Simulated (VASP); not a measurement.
# Si (P6/mmm) in VASP: further runs

Runs on Si. Level: BLYP. Tasks: single point.

All numbers are computed with VASP 6.6.1; they aren't measurements. Logs are shortened: lines on timing, memory, paths and dates and some standing lists are left out, and cuts for length are marked.

### Step 1. Starting point

The structure is hexagonal, space group P6/mmm (No. 191). Conventional cell: a = 4.705 Å, b = 4.705 Å, c = 2.605 Å, α = 90.00°, β = 90.00°, γ = 120.00°. Around Si (site symmetry 6/mmm) lie 2 Si at 2.60 Å. Around Si (site symmetry -6m2) lie 5 Si at 2.60 to 2.72 Å.

The cell was built by a generator and needn't be a form met in nature.

### Step 2. Single point, BLYP

The input, INCAR:

```
AGGAC = 1.0
AGGAX = 1.0
ALDAC = 0.0
ALDAX = 1.0
ALGO = Normal
EDIFF = 1E-6
ENCUT = 520
GGA = B5
ISIF = 2
ISMEAR = -1
LASPH = True
LCHARG = False
LREAL = False
LWAVE = False
NBANDS = 13
NELM = 100
PREC = Accurate
SIGMA = 0.1
```

The input, KPOINTS:

```
k-points
0
Gamma
  8 8 12
```

The input, POSCAR:

```
Si
1.0
    4.7054527174      0.0000000000      0.0000000000
   -2.3527263587      4.0750415896      0.0000000000
    0.0000000000      0.0000000000      2.6049323034
Si
3
Direct
    1.0000000000      1.0000000000      0.0000000000
    0.3333333333      0.6666666667      0.5000000000
    0.6666666667      0.3333333333      0.5000000000
```

Potentials or basis: VASP PAW PBE potentials, release 64 (Si).

Command:

```bash
> cat potpaw_PBE.64/Si/POTCAR > POTCAR
> mpirun -np 1 vasp_std > vasp.out
```

OUTCAR:

```text
EDIFF = 1E-6
   ENCUT = 520
   GGA = B5
   ISIF = 2
   ISMEAR = -1
   LASPH = True
   LREAL = False
   NELM = 100
   PREC = Accurate

 ion  position               nearest neighbor table
   1  0.000  0.000  0.000-   2 3.01   3 3.01   2 3.01   3 3.01   3 3.01   3 3.01   2 3.01   2 3.01
                             3 3.01   3 3.01   2 3.01   2 3.01
   2  0.333  0.667  0.500-   3 2.72   3 2.72   3 2.72   1 3.01   1 3.01   1 3.01   1 3.01   1 3.01
                             1 3.01
   3  0.667  0.333  0.500-   2 2.72   2 2.72   2 2.72   1 3.01   1 3.01   1 3.01   1 3.01   1 3.01
                             1 3.01

  LATTYP: Found a hexagonal cell.
 ALAT       =     4.7054527174
 C/A-ratio  =     0.5535986567

  Lattice vectors:

 A1 = (   4.7054527174,   0.0000000000,   0.0000000000)
 A2 = (  -2.3527263587,   4.0750415896,   0.0000000000)
 A3 = (   0.0000000000,   0.0000000000,   2.6049323034)

Analysis of symmetry for initial positions (statically):
=====================================================================
 Subroutine PRICEL returns:
 Original cell was already a primitive cell.

 Routine SETGRP: Setting up the symmetry group for a
 hexagonal supercell.

 Subroutine GETGRP returns: Found 24 space group operations
 (whereof 24 operations were pure point group operations)
 out of a pool of 24 trial point group operations.

The static configuration has the point symmetry D_6h.

Analysis of symmetry for dynamics (positions and initial velocities):
=====================================================================
 Subroutine PRICEL returns:
 Original cell was already a primitive cell.

 Routine SETGRP: Setting up the symmetry group for a
 hexagonal supercell.

 Subroutine GETGRP returns: Found 24 space group operations
 (whereof 24 operations were pure point group operations)
 out of a pool of 24 trial point group operations.

The dynamic configuration has the point symmetry D_6h.

 Subroutine INISYM returns: Found 24 space group operations
 (whereof 24 operations are pure point group operations),
 and found     1 'primitive' translations

----------------------------------------------------------------------------------------

                                     Primitive cell

  volume of cell :      49.9494

  direct lattice vectors                    reciprocal lattice vectors
     4.705452717  0.000000000  0.000000000     0.212519403  0.122698134  0.000000000
    -2.352726359  4.075041590  0.000000000     0.000000000  0.245396268  0.000000000
     0.000000000  0.000000000  2.604932303     0.000000000  0.000000000  0.383887135

  length of vectors
     4.705452717  4.705452717  2.604932303     0.245396268  0.245396268  0.383887135
[... 99 lines left out ...]
   EFERMI_NEDOS =   21; number of points for ismear=-14 and -15
   IALGO  =     38    algorithm
   IMIX   =      4    mixing-type and parameters
     AMIX     =   0.40;   BMIX     =  1.00
     AMIX_MAG =   1.60;   BMIX_MAG =  1.00
  volume/ion in A,a.u.               =      16.65       112.36
  Fermi-wavevector in a.u.,A,eV,Ry     =   1.017713  1.923199 14.092092  1.035740
  Thomas-Fermi vector in A             =   2.151129
   LORBIT       =      0    0 simple, 1 ext, 2 COOP (PROOUT), +10 PAW based schemes
   GGA     = B5    functional components
   LHFCALC =     F    Hartree Fock is set to
   AEXX    =    0.0000 exact exchange contribution
   IVDW    =     0    specifies the selected vdW correction
   LEPSILON=     F    determine dielectric tensor
   LRPA    =     F    only Hartree local field effects (RPA)
 non-spin polarized calculation
  energy-cutoff  :      520.00
  volume of cell :       49.95
 maximum number of plane-waves:      1366
 NGX is ok and might be reduce to    36
   NGX = 17   NGY = 17   NGZ =  9

 number of electron      11.9999999 magnetization

 Free energy of the ion-electron system (eV)
  ---------------------------------------------------
  ext. energy  EPLUGINS =         0.00000000
  ---------------------------------------------------
  free energy    TOTEN  =       -11.56772092 eV

  energy without entropy =      -11.52802002  energy(sigma->0) =      -11.54787047

 E-fermi :   8.7070     XC(G=0):  -9.9518

 val. band max:        8.6687741817   @ k =   0.3750   0.2500   0.2500
 cond. band min:       8.7231269873   @ k =   0.5000   0.0000   0.5000
 fundamental gap:      0.0543528057
 Fermi energy:         8.7070075375

 k-point     1 :       0.0000    0.0000    0.0000
  band No.  band energies     occupation
      1      -4.3041      2.00000
      2       2.7475      2.00000
      3       2.9600      2.00000
      4       4.9721      2.00000
      5       4.9721      2.00000
      6       5.0343      2.00000
      7       5.0343      2.00000
      8      15.1471      0.00000
      9      16.7614      0.00000
     10      17.3081      0.00000
     11      17.3081      0.00000
     12      19.9076      0.00000
     13      19.9762      0.00000
[... 354 lines left out ...]
  band No.  band energies     occupation
      1      -2.5109      2.00000
      2      -0.4060      2.00000
      3       2.0502      2.00000
      4       3.6207      2.00000
      5       8.4179      1.89484
      6       9.6958      0.00010
      7      10.9704      0.00000
      8      11.6566      0.00000
      9      12.3974      0.00000
     10      13.4305      0.00000
     11      13.4526      0.00000
     12      15.2187      0.00000
     13      17.9362      0.00000

 [... further k-points ...]

------------------------ aborting loop because EDIFF is reached ----------------------------------------

  FORCE on cell =-STRESS in cart. coord.  units (eV):
  Direction    XX          YY          ZZ          XY          YZ          ZX
  --------------------------------------------------------------------------------------
  -------------------------------------------------------------------------------------
  Total        0.0897806      0.0897806      0.1074547     -0.0000000      0.0000000     -0.0000000
  in kB        2.8798047      2.8798047      3.4467200     -0.0000000      0.0000000     -0.0000000
  external PRESSURE =       3.0687765 kB  Pullay stress =       0.0000000 kB

 VOLUME and BASIS-vectors are now :
 -----------------------------------------------------------------------------
  energy-cutoff  :      520.00
  volume of cell :       49.95
      direct lattice vectors                 reciprocal lattice vectors
     4.705452717  0.000000000  0.000000000     0.212519403  0.122698134  0.000000000
    -2.352726359  4.075041590  0.000000000     0.000000000  0.245396268  0.000000000
     0.000000000  0.000000000  2.604932303     0.000000000  0.000000000  0.383887135

 POSITION                                       TOTAL-FORCE (eV/Angst)
 -----------------------------------------------------------------------------------
      0.00000      0.00000      0.00000         0.000000     -0.000000      0.000000
     -0.00000      2.71669      1.30247         0.000000     -0.000000      0.000000
      2.35273      1.35835      1.30247        -0.000000      0.000000     -0.000000
 -----------------------------------------------------------------------------------
    total drift:                               -0.000000      0.000000     -0.000000

  FREE ENERGIE OF THE ION-ELECTRON SYSTEM (eV)
  ---------------------------------------------------
  free  energy   TOTEN  =       -11.5677209247 eV

  energy  without entropy=      -11.5280200228  energy(sigma->0) =      -11.54787047
```

stdout:

```text
POSCAR found type information on POSCAR Si
 POSCAR found :  1 types and       3 ions
 scaLAPACK will be used
 -----------------------------------------------------------------------------
|                                                                             |
|                                                                             |
|     You enforced a specific xc type in the INCAR file but a different       |
|     I HOPE YOU KNOW WHAT YOU ARE DOING!                                     |
|                                                                             |
 -----------------------------------------------------------------------------

 LDA part: xc-table for (Slater(with rela. corr.)+VWN5), standard interpolation
 POSCAR, INCAR and KPOINTS ok, starting setup
 FFT: planning ... GRIDC
 FFT: planning ... GRID_SOFT
 FFT: planning ... GRID
 WAVECAR not read
 entering main loop
```

Run time: 30 s. Hardware: 1 thread of AMD EPYC 9R45 (Zen 5), shared host; peak memory 0.14 GiB.

What came out:

```yaml
Free_energy: -11.5677 eV
Pressure: 0.3 GPa
Band_gap_on_the_k_mesh: none (metal or under the smearing width)
```

Levels at points of the mesh, in eV from the Fermi level:
| k point | band 2 | band 3 | band 4 | band 5 | band 6 | band 7 | band 8 | band 9 | band 10 | band 11 |
| --- | --- | --- | --- | --- | --- | --- | --- | --- | --- | --- |
| (0.00, 0.00, 0.00) | -5.96 | -5.75 | -3.73 | -3.73 | -3.67 | -3.67 | 6.44 | 8.05 | 8.60 | 8.60 |
| (0.50, 0.00, 0.00) | -10.84 | -7.36 | -5.77 | 0.97 | 1.07 | 2.17 | 2.50 | 4.47 | 7.03 | 8.13 |
| (0.00, 0.00, 0.50) | -7.30 | -1.15 | -1.08 | -0.69 | -0.24 | -0.24 | -0.24 | 1.16 | 1.16 | 1.58 |
| (0.50, 0.00, 0.50) | -5.93 | -5.49 | -5.01 | -2.37 | -2.11 | -1.52 | 0.02 | 4.55 | 4.69 | 6.47 |

Caveat: the PAW data sets were made with another functional, which shifts forces and pressure a little.

### Step 3. Single point, BLYP

This run uses another cell than the first one, of 14.65 Å³/atom, 0.880 times its volume.

The input, INCAR:

```
SYSTEM = Si
AGGAC    = 1.0          
AGGAX    = 1.0          
ALDAC    = 0.0          
ALDAX    = 1.0          
ALGO     = Normal         ! electronic algorithm
EDIFF    = 1E-6           ! SCF threshold, eV
ENCUT    = 520            ! plane-wave cutoff, eV
GGA      = B5             ! functional
ISIF     = 2              ! what is computed and relaxed
ISMEAR   = -1             ! smearing method
LASPH    = .True.         ! aspherical terms in the spheres
LCHARG   = .False.        ! write CHGCAR
LREAL    = .False.        ! projectors in reciprocal space
LWAVE    = .False.        ! write WAVECAR
NBANDS   = 13             ! bands
NELM     = 80             ! most SCF steps
PREC     = Accurate       ! precision mode
SIGMA    = 0.1            ! smearing width, eV
```

The input, KPOINTS:

```
k-points
0
Gamma
  9 9 14
  0 0 0
```

The input, POSCAR:

```
Si
1.0
    4.5091599174      0.0000000000      0.0000000000
   -2.2545799587      3.9050470381      0.0000000000
    0.0000000000      0.0000000000      2.4962648730
Si
3
Direct
    1.0000000000      1.0000000000      0.0000000000
    0.3333333333      0.6666666667      0.5000000000
    0.6666666667      0.3333333333      0.5000000000
```

Potentials or basis: VASP PAW PBE potentials, release 64 (Si).

Command:

```bash
> cat potpaw_PBE.64/Si/POTCAR > POTCAR
> mpirun -np 1 vasp_std > vasp.out
```

It took 36 s on 1 thread of AMD EPYC 9R45 (Zen 5), shared host; peak memory 0.15 GiB.

Results (log left out):

```
Free energy            : -11.3710 eV
Pressure               : 10.5 GPa
Band gap on the k mesh : none (metal or under the smearing width)
```

Stress tensor (GPa, compression positive):
```
 8.79  0.00  0.00
 0.00  8.79  0.00
 0.00  0.00 13.82
```

Levels at points of the mesh, in eV from the Fermi level:
| k point | band 2 | band 3 | band 4 | band 5 | band 6 | band 7 | band 8 | band 9 | band 10 | band 11 |
| --- | --- | --- | --- | --- | --- | --- | --- | --- | --- | --- |
| (0.00, 0.00, 0.00) | -6.00 | -5.79 | -4.43 | -4.43 | -4.38 | -4.38 | 7.14 | 8.27 | 9.86 | 9.86 |
| (0.00, 0.00, 0.50) | -8.07 | -1.26 | -1.03 | -0.41 | -0.41 | -0.12 | 0.88 | 1.03 | 1.03 | 1.24 |

Caveat: the PAW data sets were made with another functional, which shifts forces and pressure a little.

### Step 4. Single point, BLYP

This run uses another cell than the first one, of 15.32 Å³/atom, 0.920 times its volume.

The input, INCAR:

```
PREC = Accurate
ENCUT = 520
EDIFF = 1E-6
ISMEAR = -1
SIGMA = 0.1
LREAL = False
LASPH = True
NELM = 60
ALGO = Normal
ISIF = 2
LWAVE = False
LCHARG = True
GGA = B5
ALDAX = 1.0
AGGAX = 1.0
AGGAC = 1.0
ALDAC = 0.0
LELF = True
LVHAR = True
NBANDS = 13
```

The input, KPOINTS:

```
regular mesh
0
Gamma
  9 9 14
```

The input, POSCAR:

```
Si
1.0
    4.5764707353      0.0000000000      0.0000000000
   -2.2882353677      3.9633399164      0.0000000000
    0.0000000000      0.0000000000      2.5335280514
Si
3
Direct
    1.0000000000      1.0000000000      0.0000000000
    0.3333333333      0.6666666667      0.5000000000
    0.6666666667      0.3333333333      0.5000000000
```

Command:

```bash
> cat potpaw_PBE.64/Si/POTCAR > POTCAR
> mpirun -np 1 vasp_std > vasp.out
```

It took 37 s on 1 thread of AMD EPYC 9R45 (Zen 5), shared host; peak memory 0.15 GiB.

Results (log left out):

| Property | Result |
| --- | --- |
| Free energy | -11.4736 eV |
| Pressure | 6.1 GPa |
| Band gap on the k mesh | none (metal or under the smearing width) |

Stress tensor (GPa, compression positive):
```
4.88 0.00 0.00
0.00 4.88 0.00
0.00 0.00 8.62
```

Levels at points of the mesh, in eV from the Fermi level:
```
           k point  band 3  band 4  band 5  band 6  band 7  band 8  band 9  band 10
(0.00, 0.00, 0.00)   -5.81   -4.22   -4.22   -4.16   -4.16    6.85    8.16     9.37
(0.00, 0.00, 0.50)   -1.24   -1.12   -0.38   -0.38   -0.37    0.43    1.04     1.04
```

Caveat: the PAW data sets were made with another functional, which shifts forces and pressure a little.

### Step 5. Summary

| cell | k mesh | gap on the mesh (eV) | pressure (GPa) |
| --- | --- | --- | --- |
| P6/mmm, 16.65 Å³/atom | 8 × 8 × 12 | none | 0.3 |
| P6/mmm, 14.65 Å³/atom | 9 × 9 × 14 | none | 10.5 |
| P6/mmm, 15.32 Å³/atom | 9 × 9 × 14 | none | 6.1 |

Alike in all rows: task single point; level BLYP; potentials or basis VASP PAW PBE potentials, release 64 (Si); no spin polarisation; cutoff (eV) 520; smearing fermi-dirac 0.1 eV.

Every run on the cell as given and a fine mesh finds a metal.

Caveats: the PAW data sets were made with another functional, which shifts forces and pressure a little.

Absolute energies hang on the potentials; compare differences alone.
